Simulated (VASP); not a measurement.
Computed with PBE0 hybrid, VASP's PBE PAW potentials (set 64) (plane waves; VASP).

Input for VASP

**POSCAR**
```
HgS
1
    0.0000000000     2.9074201778     2.9074201778
    2.9074201778     0.0000000000     2.9074201778
    2.9074201778     2.9074201778     0.0000000000
Hg S
1 1
Direct
  0.0000000000   0.0000000000   0.0000000000
  0.2500000000   0.2500000000   0.2500000000
```

**INCAR**
```
SYSTEM = HgS
PREC = Accurate; ENCUT = 520; LREAL = .FALSE.
LASPH = .TRUE.; ISYM = 3
EDIFF = 1E-6; NELM = 60; ALGO = Normal
LMAXMIX = 6
ISMEAR = 0; SIGMA = 0.05
GGA = PE; LHFCALC = .TRUE.; AEXX = 0.25
HFRCUT = -1; PRECFOCK = Fast
ISIF = 2
LWAVE = .FALSE.; LCHARG = .FALSE.
```

File KPOINTS:
```
Regular mesh
0
gamma
  6 6 6
```

POTCAR, in this order: Hg S (PBE.64 set). Program: vasp_std. Read from the step before: WAVECAR.

Output

File OSZICAR:
```
       N       E                     dE             d eps       ncg     rms          rms(c)
DAV:   1    -0.637850300091E+01   -0.63785E+01   -0.41443E-01   421   0.840E+00    0.242E+00
DAV:   2    -0.639058331906E+01   -0.12080E-01   -0.41864E-02   461   0.254E+00    0.141E+00
DAV:   3    -0.638940340473E+01    0.11799E-02   -0.49869E-03   476   0.925E-01    0.859E-01
DAV:   4    -0.638912223095E+01    0.28117E-03   -0.71645E-04   461   0.274E-01    0.513E-01
DAV:   5    -0.638906164167E+01    0.60589E-04   -0.11913E-04   446   0.927E-02    0.309E-01
DAV:   6    -0.638904962588E+01    0.12016E-04   -0.24820E-05   441   0.428E-02    0.187E-01
DAV:   7    -0.638904439917E+01    0.52267E-05   -0.32084E-06   446   0.178E-02    0.112E-01
DAV:   8    -0.638904248810E+01    0.19111E-05   -0.14953E-06   364   0.112E-02    0.675E-02
DAV:   9    -0.638904209489E+01    0.39321E-06   -0.71456E-07   263   0.733E-03
   1 F= -.63890421E+01 E0= -.63890421E+01  d E =-.986540E-15
```

**OUTCAR**
```
------------------------ aborting loop because EDIFF is reached ----------------------------------------
  FORCE on cell =-STRESS in cart. coord.  units (eV):
  Direction    XX          YY          ZZ          XY          YZ          ZX
  --------------------------------------------------------------------------------------
  Total        1.2008813      1.2008813      1.2008813     -0.0000000      0.0000000     -0.0000000
  in kB       39.1432859     39.1432859     39.1432859     -0.0000000      0.0000000     -0.0000000
  external PRESSURE =      39.1432859 kB  Pullay stress =       0.0000000 kB
  volume of cell :       49.15
      direct lattice vectors                 reciprocal lattice vectors
     0.000000000  2.907420178  2.907420178    -0.171973767  0.171973767  0.171973767
     2.907420178  0.000000000  2.907420178     0.171973767 -0.171973767  0.171973767
     2.907420178  2.907420178  0.000000000     0.171973767  0.171973767 -0.171973767
  FREE ENERGIE OF THE ION-ELECTRON SYSTEM (eV)
  ---------------------------------------------------
  free  energy   TOTEN  =        -6.3890420949 eV

  energy  without entropy=       -6.3890420949  energy(sigma->0) =       -6.38904209

  exchange ACFDT corr.  =         0.00000000  see jH, gK, PRB 81, 115126
```
(Selected blocks of OUTCAR.)

The compound is HgS in the zinc blende structure, metacinnabar; cinnabar is the stable form. This cell is one point of a volume scan, at 0.91 of the reference volume. The cell's shape comes from a PBE relaxation.
